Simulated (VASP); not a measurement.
Computed with PBEsol GGA, VASP's PBE PAW potentials (set 64) (plane waves; VASP 6.6.1).

Input for VASP

**INCAR**
```
NELM  =  100   # most electronic steps
LASPH  =  .TRUE.
ALGO  =  Normal   # blocked Davidson
EDIFF  =  1E-6   # SCF stop (eV)
ISIF  =  2   # forces and stress, cell fixed
LREAL  =  .FALSE.   # projection in real space or not
LMAXMIX  =  6   # l cut-off of mixed one-centre charges
LORBIT  =  11   # lm-projected
ISPIN  =  2   # spin-polarised
LWAVE  =  .FALSE.
SIGMA  =  0.1
ISMEAR  =  0   # Gaussian
MAGMOM  =  3.0 3*0.0
GGA  =  PS
LCHARG  =  .FALSE.
PREC  =  Accurate
ENCUT  =  300
SYSTEM  =  ErPd3
```

File KPOINTS:
```
kpoints
0
G
2 2 2
```

**POSCAR**
```
ErPd3
1
    4.0450000000     0.0000000000     0.0000000000
    0.0000000000     4.0450000000     0.0000000000
    0.0000000000     0.0000000000     4.0450000000
Er Pd
1 3
Direct
  0.0000000000   0.0000000000   0.0000000000
  0.0000000000   0.5000000000   0.5000000000
  0.5000000000   0.0000000000   0.5000000000
  0.5000000000   0.5000000000   0.0000000000
```

POTCAR, in this order: Er Pd (PBE.64 set). Program: vasp_std.

What will the output report for the number of irreducible k-points (NKPTS), largest plane-wave count, number of space-group operations, FFT grid (NGX, NGY, NGZ)?

The number of irreducible k-points (NKPTS) comes out as 4 and the largest plane-wave count is 804. The number of space-group operations is 48 and the FFT grid (NGX, NGY, NGZ) is 24 × 24 × 24.

The structure comes from a measured ErPd3 entry of the Crystallography Open Database, whose conditions weren't checked. The cell was not relaxed at this level. The k-mesh is coarse (spacing up to 0.78 per Å, 2π included), which doesn't touch the plane-wave cutoff or FFT grid, but energies from it may not be converged. The electronic loop also didn't converge within its 100 steps; the setup counts above don't depend on that. The run is one of a series of settings (KPOINTS 2×2×2 Γ-centred mesh against the base run), some of them coarse on purpose.
